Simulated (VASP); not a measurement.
OSZICAR of a VASP run on MoSe2 (2H layered):

File OSZICAR:
```
       N       E                     dE             d eps       ncg     rms          rms(c)
DAV:   1     0.455759316496E+03    0.45576E+03   -0.29037E+04  1120   0.156E+03
DAV:   2    -0.302295450584E+01   -0.45878E+03   -0.44907E+03  1267   0.380E+02
DAV:   3    -0.283947265273E+02   -0.25372E+02   -0.25135E+02  1231   0.756E+01
DAV:   4    -0.290831850508E+02   -0.68846E+00   -0.68594E+00  1259   0.115E+01
DAV:   5    -0.290968778195E+02   -0.13693E-01   -0.13687E-01  1318   0.151E+00    0.226E+01
DAV:   6    -0.279550243106E+02    0.11419E+01   -0.20543E+01  1089   0.218E+01    0.755E+00
DAV:   7    -0.273796840508E+02    0.57534E+00   -0.12853E+01  1116   0.160E+01    0.643E+00
DAV:   8    -0.270204475963E+02    0.35924E+00   -0.15103E+00  1255   0.619E+00    0.171E+00
DAV:   9    -0.270239134872E+02   -0.34659E-02   -0.20173E-01  1358   0.204E+00    0.862E-01
DAV:  10    -0.270186318587E+02    0.52816E-02   -0.35497E-02  1266   0.994E-01    0.136E-01
DAV:  11    -0.270188895183E+02   -0.25766E-03   -0.12213E-03  1184   0.191E-01    0.497E-02
DAV:  12    -0.270188741993E+02    0.15319E-04   -0.21022E-04  1274   0.830E-02    0.107E-02
DAV:  13    -0.270188782678E+02   -0.40684E-05   -0.25613E-05  1262   0.284E-02    0.834E-03
DAV:  14    -0.270188778743E+02    0.39347E-06   -0.43369E-06  1013   0.114E-02
   1 F= -.27018878E+02 E0= -.27018878E+02  d E =-.270189E+02
```

Task: Which electronic solver shows in the log?

Result: It is blocked Davidson (ALGO = Normal, or the opening steps of other solvers). The INCAR had ALGO = Normal.

Task: Can the final energy be trusted as converged?

Result: The run converged. It stopped with EDIFF = 1E-6, NELM = 100, NSW = 60 and EDIFFG = -0.02 after 1 ionic step (optB88-vdW, plane waves, VASP's PBE PAW potentials (set 64)).

The compound is MoSe2 in the 2H layered structure. It was relaxed first. The start is the result of an earlier pass.
